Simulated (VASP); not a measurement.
Input:

```xyz
3
Lattice="3.3209 0.0000 0.0000 -1.6604 2.8760 0.0000 0.0000 0.0000 19.2761" Properties=species:S:1:pos:R:3 pbc="T T T"
Mo     1.6604     0.9587     9.6381
Se     0.0000     1.9173     7.9821
Se     0.0000     1.9173    11.2940
```

The numbers are results of r2SCAN meta-GGA, VASP's PBE PAW potentials (set 64) (plane waves; VASP), not measurements. Numerical set-up: 400 eV cut-off, 9×9×1 Γ-centred mesh, tetrahedra with Blöchl corrections, potentials Mo_sv Se.

The cell holds a wide vacuum, so values per volume refer to the whole cell.

Q: Tabulate the total density of states (states/eV per cell) against energy (eV; zero at the valence-band maximum or, without a gap, the Fermi level).

A: 
(E (eV), DOS (states/eV)): (-9.98, 0.00); (-9.65, 0.00); (-9.21, 0.00); (-8.88, 0.00); (-8.44, 0.00); (-8.11, 0.00); (-7.67, 0.00); (-7.34, 0.00); (-6.90, 0.00); (-6.57, 0.00); (-6.13, 0.00); (-5.80, 0.33); (-5.36, 1.84); (-5.03, 3.36); (-4.59, 1.14); (-4.26, 0.88); (-3.82, 5.66); (-3.49, 1.15); (-3.05, 4.98); (-2.72, 2.01); (-2.28, 1.68); (-1.95, 3.49); (-1.51, 1.73); (-1.18, 3.47); (-0.74, 3.53); (-0.41, 2.34); (0.03, 0.01); (0.36, 0.00); (0.80, 0.00); (1.13, 0.00); (1.57, 0.18); (1.90, 4.90); (2.34, 4.85); (2.67, 4.12); (3.11, 2.36); (3.44, 1.48); (3.88, 0.96); (4.21, 3.77); (4.65, 0.16); (4.98, 0.00)
Within 2 eV below the valence-band maximum the largest weight inside VASP's projection spheres is Mo d, then Se p.

The cell is a sheet with vacuum, built from a generated structure.
